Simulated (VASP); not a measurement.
Method: MS2 meta-GGA, VASP's PBE PAW potentials (set 64) (plane waves; VASP).

VASP ran on this input.

### INCAR
```
SYSTEM = SnTe
PREC = Accurate
ENCUT = 520
EDIFF = 1E-6
NELM = 100
ALGO = Normal
LREAL = .FALSE.
LASPH = .TRUE.
ISMEAR = 0
SIGMA = 0.05
METAGGA = MS2
LMIXTAU = .TRUE.
LMAXMIX = 4
LWAVE = .FALSE.
LCHARG = .FALSE.
IBRION = 2
ISIF = 3
NSW = 60
EDIFFG = -0.01
```

POSCAR:
```
SnTe
1.0
  0.0000000000   3.1600000000   3.1600000000
  3.1600000000   0.0000000000   3.1600000000
  3.1600000000   3.1600000000   0.0000000000
Sn Te
1 1
Cartesian
  0.0000000000   0.0000000000   0.0000000000
  3.1600000000   3.1600000000   3.1600000000
```

### KPOINTS
```
Automatic mesh
0
Gamma
7 7 7
0 0 0
```

POTCAR, in this order: Sn_d Te (PBE.64 set). Program: vasp_std.

What VASP printed:

OUTCAR:
```
 ion  position               nearest neighbor table
   1  0.000  0.000  0.000-   2 3.16   2 3.16   2 3.16   2 3.16   2 3.16   2 3.16
   2  0.500  0.500  0.500-   1 3.16   1 3.16   1 3.16   1 3.16   1 3.16   1 3.16
  LATTYP: Found a face centered cubic cell.
 ALAT       =     6.3200000000
 Subroutine PRICEL returns:
 Original cell was already a primitive cell.
 Subroutine GETGRP returns: Found 48 space group operations
The static configuration has the point symmetry O_h .
The dynamic configuration has the point symmetry O_h .
 Subroutine INISYM returns: Found 48 space group operations
 Subroutine IBZKPT returns following result:
 Found     20 irreducible k-points:

 Following reciprocal coordinates:
            Coordinates               Weight
  0.000000  0.000000  0.000000      1.000000
  0.142857  0.000000  0.000000      8.000000
  0.285714  0.000000  0.000000      8.000000
  0.428571  0.000000  0.000000      8.000000
  0.142857  0.142857  0.000000      6.000000
  0.285714  0.142857  0.000000     24.000000
  0.428571  0.142857  0.000000     24.000000
 -0.428571  0.142857  0.000000     24.000000
 -0.285714  0.142857  0.000000     24.000000
 -0.142857  0.142857  0.000000     12.000000
  0.285714  0.285714  0.000000      6.000000
  0.428571  0.285714  0.000000     24.000000
 -0.428571  0.285714  0.000000     24.000000
 -0.285714  0.285714  0.000000     12.000000
  0.428571  0.428571  0.000000      6.000000
 -0.428571  0.428571  0.000000     12.000000
  0.428571  0.285714  0.142857     24.000000
 -0.428571  0.285714  0.142857     48.000000
 -0.428571  0.428571  0.142857     24.000000
 -0.285714  0.428571  0.142857     24.000000
   k-points           NKPTS =     20   k-points in BZ     NKDIM =     20   number of bands    NBANDS=     14
   number of dos      NEDOS =    301   number of ions     NIONS =      2
   total plane-waves  NPLWV =  46656
   dimension x,y,z NGX =    36 NGY =   36 NGZ =   36
...
```

### OSZICAR
```
       N       E                     dE             d eps       ncg     rms          rms(c)
DAV:   1     0.109832808824E+03    0.10983E+03   -0.87038E+03   560   0.145E+03
DAV:   2    -0.160029232243E+01   -0.11143E+03   -0.10904E+03   584   0.340E+02
DAV:   3    -0.103931435420E+02   -0.87929E+01   -0.87148E+01   752   0.882E+01
DAV:   4    -0.105975382161E+02   -0.20439E+00   -0.20436E+00   630   0.150E+01
DAV:   5    -0.106057712905E+02   -0.82331E-02   -0.82329E-02   792   0.283E+00    0.811E+00
DAV:   6     0.175405165698E+00    0.10781E+02   -0.77223E+00   590   0.384E+01    0.328E+00
DAV:   7     0.284072808601E+00    0.10867E+00   -0.12322E+00   644   0.178E+01    0.205E+00
DAV:   8     0.264944150268E+00   -0.19129E-01   -0.11240E-01   560   0.503E+00    0.906E-01
DAV:   9     0.270609309849E+00    0.56652E-02   -0.22406E-02   608   0.244E+00    0.307E-01
DAV:  10     0.261911610987E+00   -0.86977E-02   -0.14851E-02   572   0.190E+00    0.161E-01
DAV:  11     0.271330575737E+00    0.94190E-02   -0.55477E-03   560   0.901E-01    0.647E-02
DAV:  12     0.270474305184E+00   -0.85627E-03   -0.20279E-03   560   0.506E-01    0.526E-02
DAV:  13     0.270522251980E+00    0.47947E-04   -0.93845E-04   584   0.332E-01    0.378E-02
DAV:  14     0.270633303064E+00    0.11105E-03   -0.12922E-04   584   0.114E-01    0.116E-02
DAV:  15     0.270636514254E+00    0.32112E-05   -0.45054E-05   596   0.796E-02    0.500E-03
DAV:  16     0.270636098598E+00   -0.41566E-06   -0.28718E-06   584   0.253E-02
   1 F= 0.27063610E+00 E0= 0.27063610E+00  d E =0.270636E+00
       N       E                     dE             d eps       ncg     rms          rms(c)
DAV:   1     0.105538799571E+00   -0.16510E+00   -0.35823E+00   680   0.305E+01    0.241E+00
DAV:   2     0.234485403916E+00    0.12895E+00   -0.27953E-01   680   0.978E+00    0.940E-01
DAV:   3     0.264710334832E+00    0.30225E-01   -0.50033E-02   832   0.319E+00    0.269E-01
DAV:   4     0.265326247883E+00    0.61591E-03   -0.17492E-02   602   0.211E+00    0.154E-01
DAV:   5     0.266195806330E+00    0.86956E-03   -0.30026E-03   632   0.923E-01    0.106E-01
DAV:   6     0.265982468297E+00   -0.21334E-03   -0.43088E-04   616   0.246E-01    0.256E-02
DAV:   7     0.266038630095E+00    0.56162E-04   -0.48657E-04   626   0.369E-01    0.226E-02
DAV:   8     0.266045795577E+00    0.71655E-05   -0.93471E-05   578   0.135E-01    0.860E-03
DAV:   9     0.266054484441E+00    0.86889E-05   -0.32758E-05   560   0.703E-02    0.473E-03
DAV:  10     0.266060330782E+00    0.58463E-05   -0.43396E-06   584   0.346E-02    0.254E-03
DAV:  11     0.266061619051E+00    0.12883E-05   -0.58977E-07   298   0.125E-02    0.755E-04
DAV:  12     0.266062179810E+00    0.56076E-06   -0.13749E-07   280   0.478E-03
   2 F= 0.26606218E+00 E0= 0.26606218E+00  d E =-.457392E-02
       N       E                     dE             d eps       ncg     rms          rms(c)
DAV:   1     0.257308586177E+00   -0.87530E-02   -0.19036E-01   680   0.738E+00    0.538E-01
DAV:   2     0.263868170052E+00    0.65596E-02   -0.13800E-02   680   0.214E+00    0.212E-01
DAV:   3     0.265513401445E+00    0.16452E-02   -0.26496E-03   832   0.740E-01    0.598E-02
DAV:   4     0.265573000148E+00    0.59599E-04   -0.81548E-04   602   0.452E-01    0.324E-02
DAV:   5     0.265618232606E+00    0.45232E-04   -0.11452E-04   626   0.178E-01    0.216E-02
DAV:   6     0.265629915721E+00    0.11683E-04   -0.31733E-05   592   0.628E-02    0.991E-03
DAV:   7     0.265626106073E+00   -0.38096E-05   -0.27780E-05   572   0.824E-02    0.521E-03
DAV:   8     0.265627615040E+00    0.15090E-05   -0.22024E-06   442   0.186E-02    0.359E-03
DAV:   9     0.265629098552E+00    0.14835E-05   -0.11289E-06   280   0.190E-02    0.131E-03
DAV:  10     0.265627930982E+00   -0.11676E-05   -0.33751E-07   280   0.643E-03    0.472E-04
DAV:  11     0.265627788214E+00   -0.14277E-06   -0.58188E-08   280   0.419E-03
   3 F= 0.26562779E+00 E0= 0.26562779E+00  d E =-.500831E-02
```

File OUTCAR:
```
------------------------ aborting loop because EDIFF is reached ----------------------------------------
  FORCE on cell =-STRESS in cart. coord.  units (eV):
  Direction    XX          YY          ZZ          XY          YZ          ZX
  --------------------------------------------------------------------------------------
  Total        0.0034012      0.0034012      0.0034012      0.0000000      0.0000000     -0.0000000
  in kB        0.0884132      0.0884132      0.0884132      0.0000000      0.0000000     -0.0000000
  external PRESSURE =       0.0884132 kB  Pullay stress =       0.0000000 kB
  volume of cell :       61.64
      direct lattice vectors                 reciprocal lattice vectors
     0.000000000  3.135212178  3.135212178    -0.159478840  0.159478840  0.159478840
     3.135212178  0.000000000  3.135212178     0.159478840 -0.159478840  0.159478840
     3.135212178  3.135212178 -0.000000000     0.159478840  0.159478840 -0.159478840
 POSITION                                       TOTAL-FORCE (eV/Angst)
 -----------------------------------------------------------------------------------
      0.00000      0.00000      0.00000         0.000000     -0.000000      0.000000
      3.13521      3.13521      3.13521        -0.000000      0.000000     -0.000000
 -----------------------------------------------------------------------------------
    total drift:                               -0.000000      0.000000      0.000000
  FREE ENERGIE OF THE ION-ELECTRON SYSTEM (eV)
  ---------------------------------------------------
  free  energy   TOTEN  =         0.2656277882 eV

  energy  without entropy=        0.2656277882  energy(sigma->0) =        0.26562779

 reached required accuracy - stopping structural energy minimisation
```
(Selected blocks of OUTCAR.)

### CONTCAR
```
SnTe
   1.00000000000000
     0.0000000000000000    3.1352121783120759    3.1352121783120759
     3.1352121783120759    0.0000000000000000    3.1352121783120759
     3.1352121783120759    3.1352121783120759   -0.0000000000000000
  Sn              Te
     1     1
Direct
     0.0000000000000000    0.0000000000000000    0.0000000000000000
     0.5000000000000000    0.5000000000000000    0.5000000000000000
```

OUTCAR:
```
 val. band max:        6.8462650063   @ k =   0.4286   0.0000   0.0000

 cond. band min:       7.4777526283   @ k =   0.4286   0.0000   0.0000


 Fermi energy:         7.0857757390

 k-point     1 :       0.0000    0.0000    0.0000
  band No.  band energies     occupation
      1     -15.2036      2.00000
      2     -15.2036      2.00000
      3     -15.1725      2.00000
      4     -15.1724      2.00000
      5     -15.1724      2.00000
      6      -5.9311      2.00000
      7       2.6082      2.00000
      8       4.8113      2.00000
      9       4.8113      2.00000
     10       4.8114      2.00000
     11      10.4534      0.00000
     12      10.4534      0.00000
     13      10.4534      0.00000
     14      11.7044      0.00000

 k-point     2 :       0.1429    0.0000    0.0000
  band No.  band energies     occupation
      1     -15.2045      2.00000
      2     -15.2045      2.00000
      3     -15.1721      2.00000
      4     -15.1714      2.00000
      5     -15.1713      2.00000
      6      -5.7522      2.00000
      7       1.5922      2.00000
      8       4.8413      2.00000
      9       4.8413      2.00000
     10       5.5310      2.00000
     11       9.5722      0.00000
     12       9.5723      0.00000
     13       9.6371      0.00000
     14      11.6599      0.00000

 k-point     3 :       0.2857    0.0000    0.0000
  band No.  band energies     occupation
      1     -15.2064      2.00000
      2     -15.2063      2.00000
      3     -15.1713      2.00000
      4     -15.1686      2.00000
      5     -15.1686      2.00000
      6      -5.2597      2.00000
      7       0.0031      2.00000
      8       4.9535      2.00000
      9       4.9535      2.00000
     10       6.3231      2.00000
     11       8.3045      0.00000
     12       8.3046      0.00000
     13       8.4427      0.00000
     14      12.3825      0.00000

 k-point     4 :       0.4286    0.0000    0.0000
  band No.  band energies     occupation
...
```

Energy and stress use the plane-wave basis of the starting cell. The band edges are those on the 7×7×7 mesh, which misses the L point, near which SnTe's gap is smallest, so the gap between them is too wide. Unless said otherwise, spin-orbit coupling is left out, though it shifts the bands of the heavy elements here.

The compound is SnTe in the rock salt structure, which distorts at low temperature. This run relaxes it. Symmetry was kept, so distortions that lower it aren't found.
